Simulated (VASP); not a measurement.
# ScSi2 (P6/mmm) in VASP: relaxation of cell and atoms with PBEsol

Aim: the relaxation of cell and atoms of ScSi2 with PBEsol.

All numbers are computed with VASP 6.6.1; they aren't measurements. Logs are shortened: lines on timing, memory, paths and dates and some standing lists are left out, and cuts for length are marked.

## (1) The cell of the first run

Symmetry: P6/mmm, No. 191, hexagonal system. The conventional cell has a = 3.570 Å, b = 3.570 Å, c = 3.927 Å, α = 90.00°, β = 90.00°, γ = 120.00°. Within 4.0 Å of Sc (site symmetry 6/mmm) lie 12 Si at 2.85 Å and 8 Sc at 3.57 to 3.93 Å. Within 2.7 Å of Si (site symmetry -6m2) lie 3 Si at 2.06 Å.

## (2) Relaxation of cell and atoms, PBEsol

File INCAR:

```
SYSTEM = ScSi2
PREC = Accurate ; ENCUT = 600
EDIFF = 1E-6 ; ISMEAR = -1
SIGMA = 0.05 ; LREAL = .False.
LASPH = .True. ; NELM = 100
ALGO = Normal ; ISIF = 3
LWAVE = .False. ; LCHARG = .False.
GGA = PS ; IBRION = 2
NSW = 60 ; EDIFFG = -0.01
```

File KPOINTS:

```
Automatic mesh
0
Gamma
  7 7 5
  0 0 0
```

File POSCAR:

```
ScSi2
1.0
    3.5700000000      0.0000000000      0.0000000000
   -1.7850000000      3.0917106915      0.0000000000
    0.0000000000      0.0000000000      3.9270000000
Sc Si
1 2
Direct
    0.0000000000      0.0000000000      0.0000000000
    0.3333333333      0.6666666667      0.5000000000
    0.6666666667      0.3333333333      0.5000000000
```

Potentials or basis: VASP PAW PBE potentials, release 64 (Sc_sv, Si).

On the command line:

```console
> cat potpaw_PBE.64/Sc_sv/POTCAR potpaw_PBE.64/Si/POTCAR > POTCAR
> mpirun -np 1 vasp_std > vasp.out
```

OUTCAR:

```text
SYSTEM = ScSi2
   PREC = Accurate
   ENCUT = 600
   EDIFF = 1E-6
   ISMEAR = -1
   LREAL = .False.
   LASPH = .True.
   NELM = 100
   ISIF = 3
   GGA = PS
   IBRION = 2
   NSW = 60
   EDIFFG = -0.01

 ion  position               nearest neighbor table
   1  0.000  0.000  0.000-   2 2.85   3 2.85   2 2.85   3 2.85   2 2.85   2 2.85   3 2.85   3 2.85
                             3 2.85   3 2.85   2 2.85   2 2.85
   2  0.333  0.667  0.500-   3 2.06   3 2.06   3 2.06   1 2.85   1 2.85   1 2.85   1 2.85   1 2.85
                             1 2.85
   3  0.667  0.333  0.500-   2 2.06   2 2.06   2 2.06   1 2.85   1 2.85   1 2.85   1 2.85   1 2.85
                             1 2.85

  LATTYP: Found a hexagonal cell.
 ALAT       =     3.5700000000
 C/A-ratio  =     1.1000000000

  Lattice vectors:

 A1 = (   3.5700000000,   0.0000000000,   0.0000000000)
 A2 = (  -1.7850000000,   3.0917106915,   0.0000000000)
 A3 = (   0.0000000000,   0.0000000000,   3.9270000000)

Analysis of symmetry for initial positions (statically):
=====================================================================
 Subroutine PRICEL returns:
 Original cell was already a primitive cell.

 Routine SETGRP: Setting up the symmetry group for a
 hexagonal supercell.

 Subroutine GETGRP returns: Found 24 space group operations
 (whereof 24 operations were pure point group operations)
 out of a pool of 24 trial point group operations.

The static configuration has the point symmetry D_6h.

Analysis of symmetry for dynamics (positions and initial velocities):
=====================================================================
 Subroutine PRICEL returns:
 Original cell was already a primitive cell.

 Routine SETGRP: Setting up the symmetry group for a
 hexagonal supercell.

 Subroutine GETGRP returns: Found 24 space group operations
 (whereof 24 operations were pure point group operations)
 out of a pool of 24 trial point group operations.

The dynamic configuration has the point symmetry D_6h.

 Subroutine INISYM returns: Found 24 space group operations
 (whereof 24 operations are pure point group operations),
 and found     1 'primitive' translations

----------------------------------------------------------------------------------------

                                     Primitive cell

  volume of cell :      43.3439

  direct lattice vectors                    reciprocal lattice vectors
     3.570000000  0.000000000  0.000000000     0.280112045  0.161722764  0.000000000
    -1.785000000  3.091710691  0.000000000     0.000000000  0.323445529  0.000000000
[... 115 lines left out ...]
   LEPSILON=     F    determine dielectric tensor
   LRPA    =     F    only Hartree local field effects (RPA)
 conjugate gradient relaxation of ions
 non-spin polarized calculation
  energy-cutoff  :      600.00
  volume of cell :       43.34
 maximum number of plane-waves:      1461
 NGX is ok and might be reduce to    30
   NGX = 15   NGY = 15   NGZ = 15

--------------------------------------- Ionic step        1  -------------------------------------------

 number of electron      18.9999999 magnetization

 Free energy of the ion-electron system (eV)
  ---------------------------------------------------
  ext. energy  EPLUGINS =         0.00000000
  ---------------------------------------------------
  free energy    TOTEN  =       -18.11107174 eV

  energy without entropy =      -18.09912832  energy(sigma->0) =      -18.10510003

------------------------ aborting loop because EDIFF is reached ----------------------------------------

  FORCE on cell =-STRESS in cart. coord.  units (eV):
  Direction    XX          YY          ZZ          XY          YZ          ZX
  --------------------------------------------------------------------------------------
  -------------------------------------------------------------------------------------
  Total       13.5534245     13.5534245     -0.6107562      0.0000000     -0.0000000      0.0000000
  in kB      500.9929988    500.9929988    -22.5761837      0.0000000     -0.0000000      0.0000000
  external PRESSURE =     326.4699380 kB  Pullay stress =       0.0000000 kB
[... 24 lines left out ...]
--------------------------------------- Ionic step        2  -------------------------------------------

 number of electron      19.0000003 magnetization

 E-fermi :   5.5664     XC(G=0):  -9.9374

 val. band max:        5.5479936423   @ k =   0.2857   0.1429   0.4000
 cond. band min:       5.5772858044   @ k =   0.1429  -0.0000   0.4000
 fundamental gap:      0.0292921621
 Fermi energy:         5.5664083381

 k-point     1 :       0.0000    0.0000    0.0000
  band No.  band energies     occupation
      1     -44.5592      2.00000
      2     -23.2629      2.00000
      3     -23.2629      2.00000
      4     -23.1927      2.00000
      5      -5.4688      2.00000
      6       2.6951      2.00000
      7       2.6951      2.00000
      8       3.5215      2.00000
      9       4.3347      2.00000
     10       5.0349      1.99995
     11       6.3534      0.00000
     12       6.3534      0.00000
     13       6.9787      0.00000
[... 433 lines left out ...]
  FREE ENERGIE OF THE ION-ELECTRON SYSTEM (eV)
  ---------------------------------------------------
  free  energy   TOTEN  =       -19.3020570199 eV

  energy  without entropy=      -19.2836196358  energy(sigma->0) =      -19.29283833

[... ionic steps 4 to 9 ...]

--------------------------------------- Ionic step       10  -------------------------------------------

 number of electron      19.0000000 magnetization

------------------------ aborting loop because EDIFF is reached ----------------------------------------
[... 69 lines left out ...]
--------------------------------------- Ionic step       12  -------------------------------------------

 number of electron      18.9999998 magnetization

 Free energy of the ion-electron system (eV)
  ---------------------------------------------------
  ext. energy  EPLUGINS =         0.00000000
  ---------------------------------------------------
  free energy    TOTEN  =       -19.43707130 eV

  energy without entropy =      -19.41676356  energy(sigma->0) =      -19.42691743

 E-fermi :   8.1034     XC(G=0): -10.9808

 val. band max:        8.0988356266   @ k =   0.2857   0.1429   0.2000
 cond. band min:       8.1195960676   @ k =   0.2857   0.2857   0.0000
 fundamental gap:      0.0207604410
 Fermi energy:         8.1033940339

 k-point     1 :       0.0000    0.0000    0.0000
  band No.  band energies     occupation
      1     -41.3363      2.00000
      2     -20.0930      2.00000
      3     -20.0930      2.00000
      4     -20.0453      2.00000
      5      -4.6807      2.00000
      6       4.3639      2.00000
      7       4.3639      2.00000
      8       6.4511      2.00000
      9       6.8131      2.00000
     10       7.0330      2.00000
     11       8.7191      0.00001
     12       8.7191      0.00001
     13       9.8390      0.00000
[... 396 lines left out ...]
  FREE ENERGIE OF THE ION-ELECTRON SYSTEM (eV)
  ---------------------------------------------------
  free  energy   TOTEN  =       -19.4370713038 eV

  energy  without entropy=      -19.4167635574  energy(sigma->0) =      -19.42691743

 reached required accuracy - stopping structural energy minimisation
```

OSZICAR:

```text
N       E                     dE             d eps       ncg     rms          rms(c)
DAV:   1     0.145420792104E+03    0.14542E+03   -0.89147E+03   624   0.155E+03
DAV:   2    -0.907154087713E+01   -0.15449E+03   -0.15238E+03   653   0.431E+02
DAV:   3    -0.202103880025E+02   -0.11139E+02   -0.10605E+02  1032   0.980E+01
DAV:   4    -0.205217783369E+02   -0.31139E+00   -0.30936E+00   894   0.136E+01
[... 112 lines left out ...]
DAV:   2    -0.194374825356E+02    0.28623E-02   -0.19735E-02  1005   0.191E+00    0.119E-01
DAV:   3    -0.194371795568E+02    0.30298E-03   -0.85295E-04  1035   0.288E-01    0.724E-02
DAV:   4    -0.194370708573E+02    0.10870E-03   -0.25781E-04  1016   0.206E-01    0.205E-02
DAV:   5    -0.194370718180E+02   -0.96069E-06   -0.12422E-05   879   0.279E-02    0.386E-03
DAV:   6    -0.194370713038E+02    0.51417E-06   -0.19613E-06   517   0.140E-02
  12 F= -.19437071E+02 E0= -.19426917E+02  d E =-.162100E-02
```

CONTCAR:

```text
ScSi2
   1.00000000000000
     3.9862419498428148    0.0000000000000000    0.0000000000000000
    -1.9931209749214074    3.4521867941809461   -0.0000000000000000
    -0.0000000000000000    0.0000000000000000    3.5868808986817955
  Sc              Si
     1     2
Direct
     0.0000000000000000    0.0000000000000000    0.0000000000000000
     0.3333333332999970    0.6666666667000030    0.5000000000000000
     0.6666666667000030    0.3333333332999970    0.5000000000000000

  0.00000000E+00  0.00000000E+00  0.00000000E+00
  0.00000000E+00  0.00000000E+00  0.00000000E+00
  0.00000000E+00  0.00000000E+00  0.00000000E+00
```

Run time: 2.8 min. Hardware: 1 thread of Intel Xeon Platinum 8259CL at 2.50GHz (Skylake/Cascade Lake), shared host; peak memory 0.18 GiB.

Results:

```
Free energy                           : -19.4371 eV
Relaxed volume                        : 16.45 Å³/atom
Relaxed cell                          : a = 3.986 Å, b = 3.986 Å, c = 3.587 Å, α = 90.00°, β = 90.00°, γ = 120.00°
Space group after relaxing (to 0.1 Å) : P6/mmm (No. 191)
Energy gained by relaxing             : 442.0 meV/atom
Ionic steps                           : 12
Pressure after relaxing               : 0.0 GPa
Band gap on the k mesh                : zero (an odd number of electrons rules out a gap without spin polarisation)
```

Stress tensor (GPa, compression positive):
```
0.02 0.00 0.00
0.00 0.02 0.00
0.00 0.00 0.09
```

The path:
```
step  energy change (eV)  largest force (eV/Å)  pressure (GPa)  volume (Å³)
   1              0.0000                0.0000           32.65        43.34
   2             -0.5109                0.0000          -14.37        63.67
   3             -1.1910                0.0000           -4.02        52.96
   4             -1.1919                0.0000           -3.57        52.74
   5             -1.1919                0.0000           -3.16        52.54
   6             -1.2973                0.0000           -1.21        50.59
   7             -1.3213                0.0000            0.19        49.53
   8             -1.2872                0.0000            3.73        47.37
   9             -1.3244                0.0000            0.88        49.07
  10             -1.3244                0.0000            0.97        48.99
  11             -1.3254                0.0000           -0.52        49.59
  12             -1.3260                0.0000            0.04        49.36
```

Final structure:
```xyz
3
Lattice="3.9862 0.0000 0.0000 -1.9931 3.4522 0.0000 0.0000 0.0000 3.5869" Properties=species:S:1:pos:R:3 pbc="T T T"
Sc    0.0000    0.0000    0.0000
Si    0.0000    2.3015    1.7934
Si    1.9931    1.1507    1.7934
```

Caveat: the PAW data sets were made with another functional, which shifts forces and pressure a little.

The gap in the log of VASP goes by the Fermi energy; the results here count the filled bands.